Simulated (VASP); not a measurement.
Crystal: ZrB.

```
Zr B
1.0
     0.00000    2.32500    2.32500
     2.32500    0.00000    2.32500
     2.32500    2.32500    0.00000
Zr B
1 1
Direct
  0.00000 0.00000 0.00000
  0.50000 0.50000 0.50000
```

| Quantity | Value |
| --- | --- |
| Program | VASP 6.6.1 |
| Task | relaxation of cell and atoms |
| Functional | PBE |
| Potentials or basis | VASP PAW PBE potentials, release 64 (Zr_sv, B) |
| Cutoff | 600 eV |
| k mesh | 8 × 8 × 8 |
| Occupations | fermi-dirac, width 0.05 eV |
| Spin | no spin polarisation |

At the start: pressure 35.2 GPa; volume 12.57 Å³/atom.

**Question.** How do energy, volume and symmetry change on relaxing?

**Answer.** Over 18 steps the energy falls by 211.0 meV/atom and the volume is 14.76 Å³/atom (+17.5 %); space group Fm-3m (No. 225, to 0.05 Å).

The path:
```tsv
step	energy change (eV)	largest force (eV/Å)	pressure (GPa)	volume (Å³)
1	0.0000	0.0000	35.17	25.14
2	0.1664	0.0000	-22.36	36.57
3	-0.4212	0.0000	-1.18	29.74
4	-0.4220	0.0000	-0.18	29.55
5	-0.4219	0.0000	0.31	29.46
6	-0.4219	0.0000	0.33	29.46
7	-0.4219	0.0000	0.31	29.46
8	-0.4219	0.0000	0.30	29.46
9	-0.4219	0.0000	0.30	29.46
10	-0.4219	0.0000	0.29	29.46
11	-0.4220	0.0000	0.30	29.46
12	-0.4220	0.0000	0.30	29.46
13	-0.4220	0.0000	0.30	29.47
14	-0.4220	0.0000	0.30	29.47
15	-0.4220	0.0000	0.27	29.47
16	-0.4220	0.0000	0.23	29.48
17	-0.4220	0.0000	0.17	29.49
18	-0.4220	0.0000	-0.01	29.52
```

Final structure:
```
Zr B
1.0
     0.00000    2.45307    2.45307
     2.45307    0.00000    2.45307
     2.45307    2.45307    0.00000
Zr B
1 1
Direct
  0.00000 0.00000 0.00000
  0.50000 0.50000 0.50000
```

Caveat: the volume moved by over 15 % at a fixed basis, so the end points are rough; the volume moved by +17 % from the deposited cell, more than functionals usually miss.

Cost: the PBE cell relaxation behind this (2 atoms in its input) took 58 s of wall time on one MPI rank of Intel Xeon Platinum 8375C (Ice Lake). Launch command: `mpirun -np 1 vasp_std > vasp.out`. The host was shared with other jobs.
